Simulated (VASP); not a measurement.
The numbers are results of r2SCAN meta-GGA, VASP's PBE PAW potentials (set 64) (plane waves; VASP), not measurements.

The input files of a VASP run:

**KPOINTS**
```
Automatic mesh
0
Gamma
8 8 8
0 0 0
```

### POSCAR
```
KF
1
   -0.0265894900     2.6589489992     2.6589489992
    2.6323595092     0.0000000000     2.6323595092
    2.6589489992     2.6589489992    -0.0265894900
K F
1 1
Direct
  0.0000000000   0.0000000000   0.0000000000
  0.5000000000   0.5000000000   0.5000000000
```

INCAR:
```
# general
SYSTEM   =  KF
PREC     =  Accurate
ENCUT    =  600
LREAL    =  .FALSE.
LASPH    =  .TRUE.

# electronic loop
EDIFF    =  1E-7
NELM     =  100
ALGO     =  Normal
LMIXTAU  =  .TRUE.

# smearing
ISMEAR   =  0
SIGMA    =  0.05

# functional
METAGGA  =  R2SCAN

# ions
IBRION   =  2
NSW      =  30
ISIF     =  2
EDIFFG   =  -0.01

# output
LWAVE    =  .FALSE.
LCHARG   =  .FALSE.
```

POTCAR, in this order: K_sv F (PBE.64 set). Program: vasp_std.

Output

**OSZICAR**
```
       N       E                     dE             d eps       ncg     rms          rms(c)
DAV:   1     0.118972740754E+03    0.11897E+03   -0.93759E+03  2288   0.148E+03
DAV:   2    -0.150476487491E+02   -0.13402E+03   -0.12117E+03  2840   0.363E+02
DAV:   3    -0.206925337382E+02   -0.56449E+01   -0.56139E+01  2944   0.700E+01
DAV:   4    -0.208821544518E+02   -0.18962E+00   -0.18936E+00  3636   0.107E+01
DAV:   5    -0.208842113731E+02   -0.20569E-02   -0.20568E-02  2900   0.115E+00    0.593E+00
DAV:   6    -0.153123398489E+02    0.55719E+01   -0.27880E+00  3220   0.196E+01    0.233E+00
DAV:   7    -0.149213555187E+02    0.39098E+00   -0.81595E-01  3568   0.115E+01    0.180E+00
DAV:   8    -0.160570309657E+02   -0.11357E+01   -0.56691E-01  3304   0.964E+00    0.915E-01
DAV:   9    -0.145717002635E+02    0.14853E+01   -0.34264E-01  2304   0.667E+00    0.714E-01
DAV:  10    -0.149761445947E+02   -0.40444E+00   -0.26679E-01  2336   0.595E+00    0.204E-01
DAV:  11    -0.150465071576E+02   -0.70363E-01   -0.10279E-02  3604   0.131E+00    0.269E-01
DAV:  12    -0.150271348341E+02    0.19372E-01   -0.41584E-04  2832   0.306E-01    0.274E-01
DAV:  13    -0.149746237985E+02    0.52511E-01   -0.32121E-02  2312   0.283E+00    0.237E-01
DAV:  14    -0.149741912916E+02    0.43251E-03   -0.44471E-04  2980   0.279E-01    0.209E-01
DAV:  15    -0.149745658070E+02   -0.37452E-03   -0.30645E-04  2396   0.271E-01    0.204E-01
DAV:  16    -0.149751418581E+02   -0.57605E-03   -0.20094E-03  2380   0.548E-01    0.108E-01
DAV:  17    -0.149752713941E+02   -0.12954E-03   -0.96909E-05  2896   0.133E-01    0.909E-02
DAV:  18    -0.149752314794E+02    0.39915E-04   -0.93813E-05  2664   0.106E-01    0.571E-02
DAV:  19    -0.149752648275E+02   -0.33348E-04   -0.37321E-05  2392   0.849E-02    0.301E-02
DAV:  20    -0.149752720859E+02   -0.72584E-05   -0.81438E-06  2896   0.301E-02    0.145E-02
DAV:  21    -0.149752769533E+02   -0.48674E-05   -0.17778E-06  2724   0.165E-02    0.630E-03
DAV:  22    -0.149752790585E+02   -0.21051E-05   -0.92729E-07  2588   0.102E-02    0.743E-04
DAV:  23    -0.149752799589E+02   -0.90043E-06   -0.63890E-07  2376   0.102E-02    0.111E-03
DAV:  24    -0.149752798841E+02    0.74850E-07   -0.58218E-08  1968   0.318E-03
   1 F= -.14975280E+02 E0= -.14975280E+02  d E =-.149753E+02
```

**OUTCAR**
```
------------------------ aborting loop because EDIFF is reached ----------------------------------------
  FORCE on cell =-STRESS in cart. coord.  units (eV):
  Direction    XX          YY          ZZ          XY          YZ          ZX
  --------------------------------------------------------------------------------------
  Total       -0.0087696     -0.0100689     -0.0087696      0.0000000      0.0000000      0.0576054
  in kB       -0.3737419     -0.4291174     -0.3737419      0.0000000      0.0000000      2.4550337
  external PRESSURE =      -0.3922004 kB  Pullay stress =       0.0000000 kB
  volume of cell :       37.59
      direct lattice vectors                 reciprocal lattice vectors
    -0.026589490  2.658948999  2.658948999    -0.186182400  0.188044224  0.186182400
     2.632359509  0.000000000  2.632359509     0.189943660 -0.188044224  0.189943660
     2.658948999  2.658948999 -0.026589490     0.186182400  0.188044224 -0.186182400
  FREE ENERGIE OF THE ION-ELECTRON SYSTEM (eV)
  ---------------------------------------------------
  free  energy   TOTEN  =       -14.9752798841 eV

  energy  without entropy=      -14.9752798841  energy(sigma->0) =      -14.97527988

 reached required accuracy - stopping structural energy minimisation
```
(Selected blocks of OUTCAR.)

The compound is KF in the rock salt structure. This cell was strained or had an atom moved on purpose.
